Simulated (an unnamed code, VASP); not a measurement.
RuCl2: VASP beside the unnamed code

```
Ru Cl
1.0
     3.13540   -1.92206    0.00000
     3.13540    1.92206    0.00000
    -0.00617    0.00000    8.84314
Ru Cl
2 4
Direct
  0.00000 0.00000 0.00000
  0.00000 0.00000 0.50000
  0.68790 0.68790 0.14445
  0.68790 0.68790 0.64445
  0.31210 0.31210 0.35555
  0.31210 0.31210 0.85555
```

The cell comes from a database or a generator and needn't be the stable form of this composition.

Alike in both runs: task single point; functional r2SCAN; k mesh 6 × 6 × 2; occupations gaussian, width 0.05 eV; collinear spin, antiferromagnetic start.

|  | VASP | unnamed code |
| --- | --- | --- |
| version | VASP 6.6.1 | unnamed code |
| potentials or method | VASP PAW PBE potentials, release 64 (Ru_pv, Cl) | unnamed-code PAW |
| plane-wave cutoff (eV) | 520 | 500 |
| valence electrons in the cell | 56 | 60 |

The unnamed code gave:

* gap on the k mesh at the Fermi level (eV): 0.96
* least direct gap on the mesh (eV): 1.00
* pressure (GPa): -0.8
* largest component of the traceless stress (GPa): 7.60
* rms of the force components (eV/Å): 1.211
* net moment per atom (μB): 0.00

**Question.** Estimate VASP's values.

**Answer.** gap on the k mesh at the Fermi level (eV): 0.96; least direct gap on the mesh (eV): 1.00; pressure (GPa): -0.8; largest component of the traceless stress (GPa): 7.57; rms of the force components (eV/Å): 1.202; net moment per atom (μB): 0.00.

Atom by atom the forces differ by 0.010 eV/Å (rms over components). The two sets of potentials don't hold the same shells in valence.

Caveats: the PAW data sets were made with another functional, which shifts forces and pressure a little (VASP); the magnetic or orbital state may not be the lowest (unnamed code); the PAW data sets come from PBE, with cores solved anew for the run's functional, which leaves a small shift of forces and pressure (unnamed code); forces of over 1 eV/Å show positions far from the minimum, so gaps and moduli don't describe the material at rest (unnamed code); the starting moments weren't kept (unnamed code). A k mesh can miss the band edges. r2SCAN opens gaps a little over a GGA but as a rule still falls short of measured ones.

Cost of the runs:

|  | VASP | unnamed code |
| --- | --- | --- |
| wall time | not given | 147 s |
| run on | 1 core | 2 threads |
| processor | Intel Xeon Platinum 8375C (Ice Lake) | Arm Neoverse V2 |
| launch command | `mpirun -np 1 vasp_std > vasp.out` | `dft run input.yaml --threads 2 --pin off --max-ram 5632MiB --backend cpu --events-out ev --progress --plain --runs-dir out` |

Each time is that of a single run on a host shared with other jobs, which can slow it. A time includes anything else that the run computed. The unnamed code was a development build. These times show the scale of the cost.
